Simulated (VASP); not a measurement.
# SnHBrO: constrained RPA: how the levels kept from screening move one pair's Coulomb integrals

SnHBrO, molecule in box, 4 atoms in the cell. PBE, constrained RPA for the effective Coulomb interaction; PAW potentials O_GW, Sn_d_GW, Br_GW, H_GW (PBE set).

Room added around the molecule (Å): 8; Target states: HOMO and LUMO; Empty bands asked for: 331; Cutoff of the response function (eV): 80.

## Input

INCAR.step1:
```
SYSTEM = SnHBrO
ENCUT = 420
PREC = Accurate
ISMEAR = -1
SIGMA = 0.02
LASPH = .TRUE.
EDIFF = 1E-7
GGA = PE
ALGO = Normal
NELM = 150
LWAVE = .TRUE.
LCHARG = .FALSE.
```

INCAR.step2, as INCAR.step1 but for:
```
- NELM = 150
+ NELM = 40
+ NELMIN = 12
+ NBANDS = 345
+ LOPTICS = .TRUE.
```

INCAR.step3:
```
SYSTEM = SnHBrO
ENCUT = 420
PREC = Accurate
ISMEAR = -1
SIGMA = 0.02
LASPH = .TRUE.
GGA = PE
ALGO = CRPA
NBANDS = 348
ENCUTGW = 80
PRECFOCK = Fast
LOCALIZED_BASIS = BLOCH
LWAVE = .FALSE.
LCHARG = .FALSE.
NTARGET_STATES = 14 15
```

INCAR.step4, as INCAR.step3 but for:
```
+ NCRPA_BANDS = 14 15
```

INCAR.step5 to INCAR.step6 change the same tag again: NCRPA_BANDS = 13 14 15 16, 12 13 14 15 16 17.

KPOINTS:
```
k-points
0
Gamma
  1 1 1
```

POSCAR:
```
SnHBrO
1.0
   11.5000000000      0.0000000000      0.0000000000
    0.0000000000      9.7100000000      0.0000000000
    0.0000000000      0.0000000000      9.8600000000
O Sn Br H
1 1 1 1
Direct
    0.4250739100      0.5578784800      0.4286663300
    0.4352913000      0.4439855900      0.5941531400
    0.6520739100      0.4117610700      0.5791835700
    0.3479260900      0.5882389300      0.4058468600
```

Commands (each step's output is kept before the next begins):
```
cat potpaw_PBE.64/O_GW/POTCAR potpaw_PBE.64/Sn_d_GW/POTCAR potpaw_PBE.64/Br_GW/POTCAR potpaw_PBE.64/H_GW/POTCAR > POTCAR
cp INCAR.step1 INCAR
mpirun -np 4 vasp_std > vasp.out
cp INCAR.step2 INCAR
mpirun -np 4 vasp_std > vasp.out
cp INCAR.step3 INCAR
mpirun -np 4 vasp_std > vasp.out
rm WFULL*.tmp
cp INCAR.step4 INCAR
mpirun -np 4 vasp_std > vasp.out
rm WFULL*.tmp
cp INCAR.step5 INCAR
mpirun -np 4 vasp_std > vasp.out
rm WFULL*.tmp
cp INCAR.step6 INCAR
mpirun -np 4 vasp_std > vasp.out
```

## Result

- Smallest screened Coulomb mean in the table (eV): 6.13
- Largest (eV): 6.25

The same integrals with different levels kept from screening:

| Transitions left out of the screening | Number of target states | Screened Coulomb mean (eV) | Screened exchange between states (eV) | Bare exchange between states (eV) |
|---|---|---|---|---|
| nothing | 2 | 6.13 | 0.23 | 0.53 |
| HOMO and LUMO (bands 14 to 15) | 2 | 6.14 | 0.30 | 0.53 |
| HOMO-1 to LUMO+1 (bands 13 to 16) | 2 | 6.17 | 0.31 | 0.53 |
| HOMO-2 to LUMO+2 (bands 12 to 17) | 2 | 6.25 | 0.31 | 0.53 |

Target levels:

| Band | Energy (eV) | Occupation |
|---|---|---|
| 14 | -5.93 | 1.00 |
| 15 | -2.78 | 0.00 |

VASP 6.6.1 took 146 s on 4 cores (AMD EPYC 9R45 (Zen 5)), a shared host.
